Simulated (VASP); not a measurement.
Energy against volume of AlB2 (AlB2 type). These are LDA (Ceperley-Alder, Perdew-Zunger), VASP's LDA PAW potentials (set 64) (plane waves; VASP 6.6.1) values and carry that method's errors. Numerical set-up: 520 eV cut-off, 12×12×9 Γ-centred mesh, first-order Methfessel-Paxton smearing of 0.10 eV, potentials Al B.

Shape and ions are relaxed at each volume.

```
V (Å³/atom)  E (eV/atom)
-----------  -----------
7.765           -6.42821
8.013           -6.44351
8.260           -6.44848
8.508           -6.44443
```

Question: Fit these four points and predict the energy of the run at 8.756 Å³/atom.

Answer: A cubic in V^(−2/3), the third-order Birch-Murnaghan form, passes through the four points with V0 = 8.27 Å³/atom and B0 = 194 GPa, and gives -6.4324 eV/atom there. The run gave -6.4331 eV/atom, -0.7 meV/atom from the fit; all five points give B0 = 189 GPa.

The compound is AlB2 in the AlB2 type structure. It was relaxed first.
